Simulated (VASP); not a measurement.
VASP runs on Te (atoms displaced from the space group 152 structure) share one base input (PBE GGA, plane waves, VASP's PBE PAW potentials (set 64)) and change the settings named in each case.

File KPOINTS:
```
kpoints
0
Gamma
5 5 4
```

INCAR:
```
! general
SYSTEM  = Te
PREC    = Accurate
ENCUT   = 400
LREAL   = .FALSE.
LASPH   = .TRUE.

! electronic loop
EDIFF   = 1E-6
NELM    = 100
ALGO    = Normal
LMAXMIX = 4

! smearing
ISMEAR  = 0
SIGMA   = 0.05

! functional
GGA     = PE

! ions
ISIF    = 2

! output
LWAVE   = .FALSE.
LCHARG  = .FALSE.
```

File POSCAR:
```
Te
1.0
  2.1995410000  -3.7812050000   0.0000000000
  2.1995410000   3.7812050000   0.0000000000
  0.0000000000   0.0000000000   5.9697110000
Te
3
Direct
  0.0000000000   0.2630000000   0.6666670000
  0.7370000000   0.7370000000   0.0000000000
  0.2767230000   0.0137230000   0.3333330000
```

POTCAR, in this order: Te (PBE.64 set). Program: vasp_std.

```json
[
 {"change": "base run", "E(σ→0) (eV/atom)": "-3.1217", "pressure (GPa)": "2.89", "largest force (eV/Å)": "0.476", "−TS (eV)": "0.0000"},
 {"change": "SIGMA = 0.01", "E(σ→0) (eV/atom)": "-3.1217", "pressure (GPa)": "2.89", "largest force (eV/Å)": "0.476", "−TS (eV)": "0.0000"},
 {"change": "ISMEAR = -1, SIGMA = 0.02", "E(σ→0) (eV/atom)": "-3.1217", "pressure (GPa)": "2.89", "largest force (eV/Å)": "0.476", "−TS (eV)": "0.0000"},
 {"change": "SIGMA = 0.2", "E(σ→0) (eV/atom)": "-3.1216", "pressure (GPa)": "2.89", "largest force (eV/Å)": "0.476", "−TS (eV)": "-0.0009"},
 {"change": "ISMEAR = 2, SIGMA = 0.02", "E(σ→0) (eV/atom)": "-3.1217", "pressure (GPa)": "2.89", "largest force (eV/Å)": "0.476", "−TS (eV)": "0.0000"},
 {"change": "ISMEAR = -1, SIGMA = 0.5", "E(σ→0) (eV/atom)": "___", "pressure (GPa)": "___", "largest force (eV/Å)": "___", "−TS (eV)": "___"},
 {"change": "ISMEAR = -1", "E(σ→0) (eV/atom)": "-3.1217", "pressure (GPa)": "2.89", "largest force (eV/Å)": "0.476", "−TS (eV)": "-0.0001"},
 {"change": "ISMEAR = -5, SIGMA removed", "E(σ→0) (eV/atom)": "-3.1217", "pressure (GPa)": "2.89", "largest force (eV/Å)": "0.476", "−TS (eV)": "0.0000"},
 {"change": "ISMEAR = -4, SIGMA removed", "E(σ→0) (eV/atom)": "-3.1217", "pressure (GPa)": "2.89", "largest force (eV/Å)": "0.476", "−TS (eV)": "0.0000"}
]
```

Some entries are withheld; supply them.

- ISMEAR = -1, SIGMA = 0.5, E(σ→0) (eV/atom): -3.0618
- ISMEAR = -1, SIGMA = 0.5, pressure (GPa): 4.11
- ISMEAR = -1, SIGMA = 0.5, largest force (eV/Å): 0.767
- ISMEAR = -1, SIGMA = 0.5, −TS (eV): -1.2929

Unless said otherwise, spin-orbit coupling is left out, though it shifts the bands of the heavy elements here.

Left out are runs that ran out of time, are held back, or changed the cell or the kind of run, fixed moments of cells without a moment, rows past the twelfth, gaps on odd meshes, pressures of charged cells and columns that move by less than the noise.

The compound is Te in the trig structure. The cell was not relaxed at this level, it is distorted from the ideal structure.
